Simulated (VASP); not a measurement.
Method: PBEsol GGA, VASP's PBE PAW potentials (set 64) (plane waves; VASP).

The input files of a VASP run:

### INCAR
```
SYSTEM = InSb
PREC = Accurate
ENCUT = 400
EDIFF = 1E-7
NELM = 100
ALGO = Normal
LREAL = .FALSE.
LASPH = .TRUE.
ISMEAR = 0
SIGMA = 0.05
GGA = PS
LMAXMIX = 4
LWAVE = .TRUE.
LCHARG = .FALSE.
LORBIT = 11
ISIF = 2
```

### KPOINTS
```
kpoints
0
gamma
  11 11 11
```

**POSCAR**
```
InSb
1
    0.0000000000     3.3231226044     3.3231226044
    3.3231226044     0.0000000000     3.3231226044
    3.3231226044     3.3231226044     0.0000000000
In Sb
1 1
Direct
  0.0000000000   0.0000000000   0.0000000000
  0.2500000000   0.2500000000   0.2500000000
```

### KPOINTS_OPT
```
k-points along high-symmetry lines
16
Line-mode
Reciprocal
  0.000000   0.000000   0.000000 ! GAMMA
 -0.500000  -0.500000   0.000000 ! X

 -0.500000  -0.500000   0.000000 ! X
 -0.375000  -0.375000   0.250000 ! U

 -0.375000   0.000000   0.375000 ! K
  0.000000   0.000000   0.000000 ! GAMMA

  0.000000   0.000000   0.000000 ! GAMMA
  0.000000   0.000000   0.500000 ! L

  0.000000   0.000000   0.500000 ! L
 -0.500000  -0.250000   0.250000 ! W

 -0.500000  -0.250000   0.250000 ! W
 -0.500000  -0.500000   0.000000 ! X
```

POTCAR, in this order: In_d Sb (PBE.64 set). Program: vasp_std.

The run wrote:

### OSZICAR
```
       N       E                     dE             d eps       ncg     rms          rms(c)
DAV:   1     0.100235520551E+03    0.10024E+03   -0.69177E+03  1456   0.111E+03
DAV:   2    -0.131562317465E+01   -0.10155E+03   -0.99785E+02  1506   0.275E+02
DAV:   3    -0.763167538481E+01   -0.63161E+01   -0.62904E+01  1941   0.788E+01
DAV:   4    -0.779368060263E+01   -0.16201E+00   -0.16195E+00  1719   0.155E+01
DAV:   5    -0.780066084255E+01   -0.69802E-02   -0.69801E-02  2044   0.249E+00    0.357E+00
DAV:   6    -0.769080432726E+01    0.10986E+00   -0.19861E-01  2014   0.781E+00    0.203E+00
DAV:   7    -0.767195939925E+01    0.18845E-01   -0.65634E-02  1899   0.294E+00    0.583E-01
DAV:   8    -0.767128066538E+01    0.67873E-03   -0.70841E-03  1956   0.112E+00    0.220E-01
DAV:   9    -0.767167223940E+01   -0.39157E-03   -0.68196E-04  1651   0.279E-01    0.659E-02
DAV:  10    -0.767168063649E+01   -0.83971E-05   -0.34354E-05  1970   0.518E-02    0.288E-02
DAV:  11    -0.767170587170E+01   -0.25235E-04   -0.42807E-05  1566   0.554E-02    0.198E-02
DAV:  12    -0.767170619939E+01   -0.32768E-06   -0.89627E-07  1680   0.848E-03    0.749E-03
DAV:  13    -0.767170641204E+01   -0.21265E-06   -0.77687E-07  1596   0.901E-03    0.370E-03
DAV:  14    -0.767170637892E+01    0.33120E-07   -0.39480E-08  1238   0.144E-03
   1 F= -.76717064E+01 E0= -.76716768E+01  d E =-.592093E-04
       N       E                     dE             ncg
       N       E                     dE             ncg
```

**OUTCAR**
```
------------------------ aborting loop because EDIFF is reached ----------------------------------------
  FORCE on cell =-STRESS in cart. coord.  units (eV):
  Direction    XX          YY          ZZ          XY          YZ          ZX
  --------------------------------------------------------------------------------------
  Total       -0.9887475     -0.9887475     -0.9887475      0.0000000      0.0000000     -0.0000000
  in kB      -21.5837497    -21.5837497    -21.5837497      0.0000000      0.0000000     -0.0000000
  external PRESSURE =     -21.5837497 kB  Pullay stress =       0.0000000 kB
  volume of cell :       73.40
      direct lattice vectors                 reciprocal lattice vectors
     0.000000000  3.323122604  3.323122604    -0.150460895  0.150460895  0.150460895
     3.323122604  0.000000000  3.323122604     0.150460895 -0.150460895  0.150460895
     3.323122604  3.323122604  0.000000000     0.150460895  0.150460895 -0.150460895
  FREE ENERGIE OF THE ION-ELECTRON SYSTEM (eV)
  ---------------------------------------------------
  free  energy   TOTEN  =        -7.6717063789 eV

  energy  without entropy=       -7.6716471697  energy(sigma->0) =       -7.67167677

 total charge

# of ion       s       p       d       tot
------------------------------------------
    1        0.875   0.649   9.859  11.384
    2        1.147   1.284   0.017   2.448
--------------------------------------------------
tot          2.022   1.933   9.876  13.831
```
(Selected blocks of OUTCAR.)

The compound is InSb in the zinc blende structure. This cell is one point of a volume scan, at 1.06 of the reference volume.
